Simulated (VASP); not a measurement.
Here is the system:

```yaml
crystal:
  lattice:
    - [0.00000, 3.03969, 3.03969]
    - [3.03969, 0.00000, 3.03969]
    - [3.03969, 3.03969, 0.00000]
  atoms:
    - { symbol: Cd, position: [0.00000, 0.00000, 0.00000] }
    - { symbol: Se, position: [0.25000, 0.25000, 0.25000] }
```

All values below come from PBEsol GGA, VASP's PBE PAW potentials (set 64) (plane waves; VASP 6.6.1). Numerical set-up: 480 eV cut-off, 10×10×10 Γ-centred mesh, Gaussian smearing of 0.050 eV, potentials Cd Se.

Each row applies one change to this cell, which was relaxed at other settings and keeps the small stress of the first row; at a fixed cut-off the stress holds a Pulay part, so it need not integrate to ΔE exactly. Stress is in GPa, positive when the cell is compressed; gaps are those on the k-mesh, and 0.00 means metallic.

| change | ΔE (meV/atom) | σxx | σyy | σzz | largest shear component, with its sign (GPa) | gap (eV) |
|---|---|---|---|---|---|---|
| none | 0.0 | 0.37 | 0.37 | 0.37 | 0.00 | 0.49 |
| biaxial strain of +0.5 % in the xy plane | -0.2 | -0.18 | -0.18 | -0.09 | 0.00 | 0.46 |
| biaxial strain of -0.5 % in the xy plane | 1.2 | 0.95 | 0.95 | 0.87 | 0.00 | 0.50 |
| biaxial strain of +1.0 % in the xy plane | 0.5 | -0.71 | -0.71 | -0.53 | 0.00 | 0.43 |
| biaxial strain of -1.0 % in the xy plane | 3.4 | 1.56 | 1.56 | 1.40 | 0.00 | 0.51 |
| biaxial strain of +1.5 % in the xy plane | 2.2 | -1.22 | -1.22 | -0.95 | 0.00 | 0.40 |
| biaxial strain of -1.5 % in the xy plane | 6.7 | 2.19 | 2.19 | 1.95 | 0.00 | 0.53 |
| biaxial strain of +2.0 % in the xy plane | 4.7 | -1.70 | -1.70 | -1.34 | 0.00 | 0.37 |
| biaxial strain of -2.0 % in the xy plane | ___ | ___ | ___ | ___ | ___ | ___ |
| biaxial strain of +2.5 % in the xy plane | 8.1 | -2.16 | -2.16 | -1.70 | 0.00 | 0.34 |
| biaxial strain of -2.5 % in the xy plane | ___ | ___ | ___ | ___ | ___ | ___ |
| biaxial strain of +3.0 % in the xy plane | 12.4 | -2.61 | -2.61 | -2.04 | 0.00 | 0.31 |
| biaxial strain of -3.0 % in the xy plane | 23.4 | 4.27 | 4.27 | 3.83 | 0.00 | 0.57 |

Fill in the missing entries.

- biaxial strain of -2.5 % in the xy plane, ΔE (meV/atom): 16.7
- biaxial strain of -2.5 % in the xy plane, σxx: 3.55
- biaxial strain of -2.5 % in the xy plane, σyy: 3.55
- biaxial strain of -2.5 % in the xy plane, σzz: 3.17
- biaxial strain of -2.5 % in the xy plane, largest shear component, with its sign (GPa): 0.00
- biaxial strain of -2.5 % in the xy plane, gap (eV): 0.55
- biaxial strain of -2.0 % in the xy plane, ΔE (meV/atom): 11.2
- biaxial strain of -2.0 % in the xy plane, σxx: 2.86
- biaxial strain of -2.0 % in the xy plane, σyy: 2.86
- biaxial strain of -2.0 % in the xy plane, σzz: 2.54
- biaxial strain of -2.0 % in the xy plane, largest shear component, with its sign (GPa): 0.00
- biaxial strain of -2.0 % in the xy plane, gap (eV): 0.54

Failed runs are left out, and for metals the shear rows, which the mesh's noise covers.

The compound is CdSe in the zinc blende structure, whereas wurtzite is the usual form.
